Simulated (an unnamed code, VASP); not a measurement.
# Cross-check of RePt2 (Pt-Re-Pt stack, (100) layers) between VASP and the unnamed code

One calculation is typed for both programs; each brings its own data sets. How far apart do they land? The cell is taken from a series of runs on this material, whose earlier steps may have relaxed, scaled, displaced or heated it; both programs get it as it stands.

Program: the unnamed code. Level of theory: plane waves, with VASP 6.6.1 beside it; PBE. Results are calculated unless marked as measured.

## (1) The structure

The cell holds 3 atoms: 2 Pt and 1 Re. Cell: a = 2.764 Å, b = 2.764 Å, c = 31.578 Å, α = 90.0°, β = 90.0°, γ = 90.0°. It derives from RePt2. Vacuum lies along c.

Structure file:

```
Pt Re
1.0
     2.76367    0.00000    0.00000
     0.00000    2.76367    0.00000
     0.00000    0.00000   31.57768
Pt Re
2 1
Direct
  0.00000 0.00000 0.17735
  0.00000 0.00000 0.29415
  0.50000 0.50000 0.23575
```

## (2) VASP: zone-centre phonons, PBE

Second derivatives magnify differences that forces hide, and they need a tight electronic threshold.

Lines of VASP's logs that name or quote its potential files are left out.

Input file INCAR:

```
SYSTEM = RePt2
PREC = Accurate
ENCUT = 600
EDIFF = 1E-08
NELM = 120
ISMEAR = 1
SIGMA = 0.2
LREAL = .FALSE.
ALGO = Normal
GGA = PE
NBANDS = 19
LASPH = .TRUE.
LORBIT = 11
LWAVE = .FALSE.
LCHARG = .FALSE.
ISIF = 2
IBRION = 8
GGA_COMPAT = .FALSE.
NELMDL = -8
KPAR = 2
```

Input file POSCAR:

```
RePt2
1.0
    2.7636673179      0.0000000000      0.0000000000
    0.0000000000      2.7636673179      0.0000000000
    0.0000000000      0.0000000000     31.5776804790
Pt Re
2 1
Direct
    0.0000000000      0.0000000000      0.1773496851
    0.0000000000      0.0000000000      0.2941491639
    0.5000000000      0.5000000000      0.2357494245
```

Input file KPOINTS:

```
Automatic mesh
0
Gamma
6 6 1
0 0 0
```

PAW data sets: Pt and Re (PBE family, release 64).

The run is started by

```
> mpirun -np 2 vasp_std
```

Numbers of over 12 decimals in the logs are rounded to 6 here.

Output:

```text
[banner, memory and clock lines left out]
running    2 mpi-ranks, on    1 nodes
 distrk:  each k-point on    1 cores,    2 groups
 distr:  one band on    1 cores,    1 groups

 POSCAR found type information on POSCAR PtRe
 POSCAR found :  2 types and       3 ions
 LDA part: xc-table for (Slater+PW92), standard interpolation
 POSCAR, INCAR and KPOINTS ok, starting setup
 FFT: planning ... GRIDC
 FFT: planning ... GRID_SOFT
 FFT: planning ... GRID
 WAVECAR not read
 entering main loop
       N       E                     dE             d eps       ncg     rms          rms(c)
DAV:   1     0.154696306561E+03    0.15470E+03   -0.10870E+04   573   0.122E+03
DAV:   2    -0.123567465334E+02   -0.16705E+03   -0.15914E+03   658   0.272E+02
DAV:   3    -0.242591834734E+02   -0.11902E+02   -0.10964E+02   634   0.721E+01
DAV:   4    -0.250114237484E+02   -0.75224E+00   -0.70004E+00   604   0.128E+01
DAV:   5    -0.250581181959E+02   -0.46694E-01   -0.45809E-01   664   0.257E+00
DAV:   6    -0.250595484850E+02   -0.14303E-02   -0.14201E-02   578   0.427E-01
DAV:   7    -0.250597287166E+02   -0.18023E-03   -0.17457E-03   632   0.114E-01
DAV:   8    -0.250597341126E+02   -0.53960E-05   -0.53853E-05   578   0.151E-02    0.323E+01
DAV:   9    -0.236813780582E+02    0.13784E+01   -0.27740E+00   608   0.183E+01    0.134E+01
DAV:  10    -0.235662160640E+02    0.11516E+00   -0.13632E+00   664   0.306E+01    0.321E+00
DAV:  11    -0.234678132836E+02    0.98403E-01   -0.10309E+00   664   0.247E+01    0.251E+00
DAV:  12    -0.234206074163E+02    0.47206E-01   -0.18465E-01   656   0.927E+00    0.486E-01
DAV:  13    -0.234199999782E+02    0.60744E-03   -0.67046E-03   642   0.113E+00    0.129E-01
DAV:  14    -0.234198985313E+02    0.10145E-03   -0.69353E-04   666   0.383E-01    0.493E-02
[...]
DAV:  21    -0.234199497673E+02   -0.36917E-05   -0.18207E-07   458   0.221E-03    0.322E-04
DAV:  22    -0.234199514495E+02   -0.16822E-05   -0.62773E-08   365   0.922E-04    0.435E-04
DAV:  23    -0.234199519366E+02   -0.48711E-06   -0.27512E-08   318   0.841E-04    0.328E-04
DAV:  24    -0.234199522248E+02   -0.28820E-06   -0.16755E-08   325   0.531E-04    0.166E-04
DAV:  25    -0.234199522784E+02   -0.53616E-07   -0.83623E-10   298   0.567E-04    0.104E-04
DAV:  26    -0.234199523466E+02   -0.68198E-07   -0.75267E-10   298   0.375E-04    0.618E-05
DAV:  27    -0.234199523684E+02   -0.21779E-07   -0.23624E-10   304   0.437E-04    0.431E-05
DAV:  28    -0.234199523724E+02   -0.40516E-08    0.12409E-10   268   0.250E-04
   1 F= -.23419952E+02 E0= -.23423846E+02  d E =0.116811E-01
 Linear response reoptimize wavefunctions to high precision
DAV:   1    -0.234199523762E+02   -0.37517E-08    0.15786E-10   293   0.263E-04
DAV:   2    -0.234199523762E+02   -0.70941E-10    0.23429E-10   262   0.173E-04
 Linear response DOF=           4
 Linear response progress:
  Degree of freedom:   1/  4
       N       E                     dE             d eps       ncg     rms          rms(c)
RMM:   1    -0.229370841255E+00   -0.22937E+00   -0.17024E-01  1124   0.482E+00
RMM:   2    -0.233161137405E+00   -0.37903E-02   -0.10158E-02   977   0.148E+00    0.128E-01
RMM:   3    -0.233455624885E+00   -0.29449E-03   -0.25503E-03  1203   0.337E-01    0.852E-02
RMM:   4    -0.233227971113E+00    0.22765E-03   -0.46534E-04  1192   0.126E-01    0.179E-02
RMM:   5    -0.233251143872E+00   -0.23173E-04   -0.27524E-05  1190   0.379E-02    0.236E-02
RMM:   6    -0.233240432385E+00    0.10711E-04   -0.43641E-06  1144   0.204E-02    0.106E-02
RMM:   7    -0.233221813436E+00    0.18619E-04   -0.90534E-06  1158   0.194E-02    0.181E-03
RMM:   8    -0.233214945370E+00    0.68681E-05   -0.60820E-07  1082   0.618E-03    0.116E-03
RMM:   9    -0.233208243004E+00    0.67024E-05   -0.79933E-08  1089   0.231E-03    0.447E-04
RMM:  10    -0.233204498427E+00    0.37446E-05   -0.25014E-08  1263   0.751E-04    0.982E-05
RMM:  11    -0.233204513996E+00   -0.15569E-07   -0.35131E-08  1220   0.239E-04    0.500E-05
RMM:  12    -0.233204726454E+00   -0.21246E-06    0.20761E-08  1176   0.110E-04    0.197E-05
RMM:  13    -0.233204792918E+00   -0.66465E-07   -0.32178E-08  1297   0.649E-05    0.832E-06
RMM:  14    -0.233204845043E+00   -0.52125E-07    0.70528E-09  1278   0.577E-05    0.274E-06
RMM:  15    -0.233204864812E+00   -0.19769E-07   -0.12042E-08  1368   0.532E-05    0.108E-06
RMM:  16    -0.233204861802E+00    0.30099E-08    0.25037E-08  1319   0.520E-05    0.544E-07
 first order change of Fermi-energy  -0.18313E-02
 force on displaced ion       1 direction 1 :  -5.563   0.000   0.013
 Linear response progress:
  Degree of freedom:   2/  4
       N       E                     dE             d eps       ncg     rms          rms(c)
RMM:   1    -0.290542922444E+00   -0.29054E+00   -0.25739E-02   515   0.141E+01
RMM:   2    -0.315969494755E+00   -0.25427E-01   -0.49486E-02   726   0.204E+00    0.337E-01
RMM:   3    -0.318439516850E+00   -0.24700E-02   -0.66201E-03   703   0.724E-01    0.480E-01
RMM:   4    -0.316973176866E+00    0.14663E-02   -0.73414E-04   708   0.228E-01    0.325E-01
RMM:   5    -0.318069842492E+00   -0.10967E-02   -0.19678E-03   785   0.381E-01    0.250E-01
RMM:   6    -0.317435295181E+00    0.63455E-03   -0.99425E-04   752   0.324E-01    0.383E-02
RMM:   7    -0.317426331963E+00    0.89632E-05   -0.71587E-05   716   0.655E-02    0.251E-02
RMM:   8    -0.317256870392E+00    0.16946E-03   -0.26754E-05   663   0.496E-02    0.114E-02
RMM:   9    -0.317161243912E+00    0.95626E-04   -0.13218E-05   808   0.204E-02    0.342E-03
RMM:  10    -0.317136792733E+00    0.24451E-04   -0.23208E-06   676   0.699E-03    0.179E-03
RMM:  11    -0.317123347492E+00    0.13445E-04   -0.20191E-06   832   0.301E-03    0.111E-03
RMM:  12    -0.317124852212E+00   -0.15047E-05   -0.77826E-07   717   0.128E-03    0.266E-04
RMM:  13    -0.317125395622E+00   -0.54341E-06   -0.27216E-07   809   0.480E-04    0.133E-04
RMM:  14    -0.317126668615E+00   -0.12730E-05   -0.16023E-07   772   0.517E-04    0.116E-04
RMM:  15    -0.317128283660E+00   -0.16150E-05   -0.20449E-07   750   0.315E-04    0.515E-05
RMM:  16    -0.317129305674E+00   -0.10220E-05   -0.94983E-08   811   0.228E-04    0.277E-05
RMM:  17    -0.317129228235E+00    0.77440E-07   -0.19973E-07   740   0.158E-04    0.120E-05
RMM:  18    -0.317129296144E+00   -0.67909E-07    0.86107E-08   831   0.883E-05    0.940E-06
RMM:  19    -0.317129226923E+00    0.69221E-07   -0.62724E-08   868   0.673E-05    0.399E-06
RMM:  20    -0.317129219403E+00    0.75196E-08   -0.13537E-08   865   0.541E-05    0.250E-06
 first order change of Fermi-energy   0.42870E+00
 force on displaced ion       1 direction 3 :   0.000   0.000 -11.042
 Linear response progress:
  Degree of freedom:   3/  4
       N       E                     dE             d eps       ncg     rms          rms(c)
RMM:   1    -0.941734829598E-01   -0.94173E-01   -0.63708E+00   716   0.134E+02
RMM:   2    -0.147030875064E+00   -0.52857E-01   -0.61598E-02  1116   0.226E+00    0.137E-01
RMM:   3    -0.146467506677E+00    0.56337E-03   -0.17752E-03  1172   0.319E-01    0.819E-02
RMM:   4    -0.146034825506E+00    0.43268E-03   -0.93603E-04  1184   0.247E-01    0.149E-02
RMM:   5    -0.146048835740E+00   -0.14010E-04   -0.64866E-05  1274   0.491E-02    0.988E-03
RMM:   6    -0.146060777322E+00   -0.11942E-04   -0.99779E-06  1169   0.291E-02    0.349E-03
RMM:   7    -0.146061235847E+00   -0.45852E-06   -0.88583E-07  1166   0.117E-02    0.164E-03
RMM:   8    -0.146058712204E+00    0.25236E-05   -0.40645E-07  1190   0.421E-03    0.613E-04
RMM:   9    -0.146055361605E+00    0.33506E-05    0.95021E-09  1338   0.153E-03    0.188E-04
RMM:  10    -0.146055022657E+00    0.33895E-06    0.79038E-08  1187   0.821E-04    0.565E-05
RMM:  11    -0.146055094740E+00   -0.72083E-07   -0.37815E-07  1364   0.298E-04    0.233E-05
RMM:  12    -0.146055032976E+00    0.61764E-07   -0.14690E-06  1345   0.167E-04    0.114E-05
RMM:  13    -0.146054997804E+00    0.35172E-07   -0.91123E-07  1342   0.110E-04    0.688E-06
RMM:  14    -0.146054993661E+00    0.41424E-08   -0.60491E-07  1409   0.779E-05    0.320E-06
RMM:  15    -0.146054983278E+00    0.10383E-07   -0.39538E-07  1444   0.629E-05    0.255E-06
RMM:  16    -0.146054959881E+00    0.23397E-07   -0.24739E-07  1394   0.577E-05    0.777E-07
RMM:  17    -0.146054963933E+00   -0.40521E-08   -0.17169E-07  1413   0.528E-05    0.586E-07
RMM:  18    -0.146054956684E+00    0.72488E-08   -0.11182E-07  1332   0.501E-05    0.242E-07
RMM:  19    -0.146054949006E+00    0.76781E-08   -0.64480E-08  1352   0.486E-05    0.327E-07
 first order change of Fermi-energy   0.23012E-02
 force on displaced ion       3 direction 1 : -10.015   0.000   0.000
 Linear response progress:
  Degree of freedom:   4/  4
       N       E                     dE             d eps       ncg     rms          rms(c)
RMM:   1    -0.155560914081E+00   -0.15556E+00   -0.61442E+00   460   0.130E+02
RMM:   2    -0.211737606566E+00   -0.56177E-01   -0.75569E-02   689   0.254E+00    0.305E-01
RMM:   3    -0.211774563794E+00   -0.36957E-04   -0.40848E-03   753   0.379E-01    0.399E-01
RMM:   4    -0.210562933761E+00    0.12116E-02   -0.29948E-04   782   0.132E-01    0.254E-01
RMM:   5    -0.210462125048E+00    0.10081E-03   -0.42295E-04   763   0.179E-01    0.353E-02
RMM:   6    -0.210498907351E+00   -0.36782E-04   -0.38853E-05   821   0.486E-02    0.799E-03
RMM:   7    -0.210505877157E+00   -0.69698E-05   -0.69858E-06   751   0.272E-02    0.451E-03
RMM:   8    -0.210499048799E+00    0.68284E-05   -0.52790E-07   820   0.729E-03    0.131E-03
RMM:   9    -0.210498135827E+00    0.91297E-06   -0.26991E-06   837   0.202E-03    0.434E-04
RMM:  10    -0.210498125248E+00    0.10580E-07   -0.10291E-06   763   0.851E-04    0.360E-04
RMM:  11    -0.210498389843E+00   -0.26459E-06   -0.19131E-06   822   0.922E-04    0.216E-04
RMM:  12    -0.210497556600E+00    0.83324E-06   -0.15199E-06   849   0.649E-04    0.151E-04
RMM:  13    -0.210497211908E+00    0.34469E-06   -0.25273E-07   882   0.462E-04    0.581E-05
RMM:  14    -0.210497167069E+00    0.44839E-07   -0.15685E-07   847   0.283E-04    0.514E-05
RMM:  15    -0.210497080402E+00    0.86667E-07   -0.71786E-08   842   0.220E-04    0.200E-05
RMM:  16    -0.210497127148E+00   -0.46747E-07    0.10687E-07   912   0.109E-04    0.108E-05
RMM:  17    -0.210497116810E+00    0.10339E-07   -0.16715E-08   902   0.924E-05    0.527E-06
RMM:  18    -0.210497117094E+00   -0.28427E-09   -0.20317E-07   918   0.515E-05    0.258E-06
RMM:  19    -0.210497123869E+00   -0.67750E-08   -0.10052E-07   898   0.485E-05    0.127E-06
RMM:  20    -0.210497119822E+00    0.40473E-08   -0.88275E-09   898   0.434E-05    0.748E-07
 first order change of Fermi-energy  -0.74242E-04
 force on displaced ion       3 direction 3 :  -0.000  -0.000 -16.948
 Linear response finished
```

Parts of OUTCAR (step 2):

```text
ion  position               nearest neighbor table
   1  0.000  0.000  0.177-   3 2.69   3 2.69   3 2.69   3 2.69
   2  0.000  0.000  0.294-   3 2.69   3 2.69   3 2.69   3 2.69
   3  0.500  0.500  0.236-   1 2.69   2 2.69   1 2.69   2 2.69   1 2.69   2 2.69   1 2.69   2 2.69

  LATTYP: Found a simple tetragonal cell.
 ALAT       =     2.7636673179
 C/A-ratio  =    11.4260064062

 Subroutine GETGRP returns: Found 16 space group operations
 (whereof  8 operations were pure point group operations)

The static configuration has the point symmetry C_4v.
 The point group associated with its full space group is D_4h.

 Found     10 irreducible k-points:

   k-points           NKPTS =     10   k-points in BZ     NKDIM =     10   number of bands    NBANDS=     19

   dimension x,y,z NGX =    24 NGY =   24 NGZ =  252
   dimension x,y,z NGXF=    48 NGYF=   48 NGZF=  504

   ENCUT  =  600.0 eV  44.10 Ry    6.64 a.u.   5.52  5.52 63.07*2*pi/ulx,y,z

   NELECT =      27.0000    total number of electrons

 k-points in reciprocal lattice and weights: Automatic mesh
   0.00000000  0.00000000  0.00000000       0.028
   0.16666667  0.00000000  0.00000000       0.111
   0.33333333  0.00000000  0.00000000       0.111
   0.50000000  0.00000000  0.00000000       0.056
   0.16666667  0.16666667  0.00000000       0.111
   0.33333333  0.16666667  0.00000000       0.222
   0.50000000  0.16666667  0.00000000       0.111
   0.33333333  0.33333333  0.00000000       0.111
   0.50000000  0.33333333  0.00000000       0.111
   0.50000000  0.50000000  0.00000000       0.028

 average (electrostatic) potential at core
       1 -76.6135       2 -76.6135       3 -50.4379

  Total       -0.6293639     -0.6293639      0.3809991      0.0000000      0.0000000      0.0000000
  in kB       -4.1808125     -4.1808125      2.5309453      0.0000000      0.0000000      0.0000000
  external PRESSURE =      -1.9435599 kB  Pullay stress =       0.0000000 kB

  energy-cutoff  :      600.00
  volume of cell :      241.19
      direct lattice vectors                 reciprocal lattice vectors
     2.763667318  0.000000000  0.000000000     0.361838052  0.000000000  0.000000000
     0.000000000  2.763667318  0.000000000     0.000000000  0.361838052  0.000000000
     0.000000000  0.000000000 31.577680479     0.000000000  0.000000000  0.031667937

 POSITION                                       TOTAL-FORCE (eV/Angst)
 -----------------------------------------------------------------------------------
      0.00000      0.00000      5.60029         0.000000     -0.000000     -0.106930
      0.00000      0.00000      9.28855         0.000000      0.000000      0.106930
      1.38183      1.38183      7.44442         0.000000     -0.000000      0.000000
 -----------------------------------------------------------------------------------
    total drift:                                0.000000      0.000000      0.000004

 Eigenvectors and eigenvalues of the dynamical matrix
 ----------------------------------------------------

   1 f  =    5.732160 THz    36.016225 2PiTHz  191.204285 cm-1    23.706299 meV
             X         Y         Z           dx          dy          dz
      0.000000  0.000000  5.600292     0.000000   -0.000000    0.401862
      0.000000  0.000000  9.288548     0.000000   -0.000000    0.401862
      1.381834  1.381834  7.444420    -0.000000    0.000000   -0.822808

   2 f  =    4.406255 THz    27.685319 2PiTHz  146.976859 cm-1    18.222800 meV
             X         Y         Z           dx          dy          dz
      0.000000  0.000000  5.600292     0.200435   -0.348266   -0.000000
      0.000000  0.000000  9.288548     0.200435   -0.348266    0.000000
      1.381834  1.381834  7.444420    -0.410445    0.713168    0.000000

   3 f  =    4.406255 THz    27.685319 2PiTHz  146.976859 cm-1    18.222800 meV
             X         Y         Z           dx          dy          dz
      0.000000  0.000000  5.600292     0.348266    0.200435   -0.000000
      0.000000  0.000000  9.288548     0.348266    0.200435    0.000000
      1.381834  1.381834  7.444420    -0.713168   -0.410445   -0.000000

   4 f  =    4.129820 THz    25.948427 2PiTHz  137.755979 cm-1    17.079557 meV
             X         Y         Z           dx          dy          dz
      0.000000  0.000000  5.600292     0.000000    0.000000    0.707107
      0.000000  0.000000  9.288548     0.000000   -0.000000   -0.707107
      1.381834  1.381834  7.444420    -0.000000   -0.000000    0.000000

   5 f  =    2.769552 THz    17.401609 2PiTHz   92.382315 cm-1    11.453942 meV
             X         Y         Z           dx          dy          dz
      0.000000  0.000000  5.600292     0.701350   -0.090042   -0.000000
      0.000000  0.000000  9.288548    -0.701350    0.090042    0.000000
      1.381834  1.381834  7.444420     0.000000    0.000000    0.000000

   6 f  =    2.769552 THz    17.401609 2PiTHz   92.382315 cm-1    11.453942 meV
             X         Y         Z           dx          dy          dz
      0.000000  0.000000  5.600292    -0.090042   -0.701350    0.000000
      0.000000  0.000000  9.288548     0.090042    0.701350   -0.000000
      1.381834  1.381834  7.444420     0.000000    0.000000    0.000000

   7 f/i=    0.000515 THz     0.003233 2PiTHz    0.017163 cm-1     0.002128 meV
             X         Y         Z           dx          dy          dz
      0.000000  0.000000  5.600292     0.000000   -0.000000   -0.581813
      0.000000  0.000000  9.288548     0.000000   -0.000000   -0.581813
      1.381834  1.381834  7.444420     0.000000   -0.000000   -0.568319

   8 f/i=    0.000676 THz     0.004246 2PiTHz    0.022541 cm-1     0.002795 meV
             X         Y         Z           dx          dy          dz
      0.000000  0.000000  5.600292     0.568965   -0.121717    0.000000
      0.000000  0.000000  9.288548     0.568965   -0.121717    0.000000
      1.381834  1.381834  7.444420     0.555693   -0.118878    0.000000

   9 f/i=    0.000676 THz     0.004246 2PiTHz    0.022541 cm-1     0.002795 meV
             X         Y         Z           dx          dy          dz
      0.000000  0.000000  5.600292    -0.121717   -0.568965    0.000000
      0.000000  0.000000  9.288548    -0.121717   -0.568965    0.000000
      1.381834  1.381834  7.444420    -0.118878   -0.555693    0.000000

 ELASTIC MODULI CONTR FROM IONIC RELAXATION (kBar)
 Direction    XX          YY          ZZ          XY          YZ          ZX
 --------------------------------------------------------------------------------
 XX        -199.9270   -199.9270   -349.4441      0.0000      0.0000     -0.0000
 YY        -199.9270   -199.9270   -349.4441      0.0000      0.0000     -0.0000
 ZZ        -349.4441   -349.4441   -610.7788      0.0000      0.0000     -0.0000
 XY           0.0000      0.0000      0.0000      0.0000      0.0000      0.0000
 YZ           0.0000      0.0000      0.0000      0.0000   -181.0721     -0.0000
 ZX          -0.0000     -0.0000     -0.0000      0.0000     -0.0000   -264.6193
 --------------------------------------------------------------------------------
```

This run has no spin polarisation. Its electron count is odd, so without a moment it is a metal by construction. The data set Re keeps the semicore shell frozen, which is cheaper and a little less accurate.

(Part 1 of 2 ends here.)

[Lines on the potential files, build, host, timing and source positions are cut from VASP's logs without a mark.]

[Logs are printed without paths, hosts, clocks, repeated set-up lines and the standing remarks that a program may print on its own settings, such as how far it seeks lower states.]

[Hosts, paths, dates, database ids (printed as entryN), source tags and the programs' standing remarks are cut or masked in the printed files.]

[VASP runs that did not converge can be left out without a line of their own.]
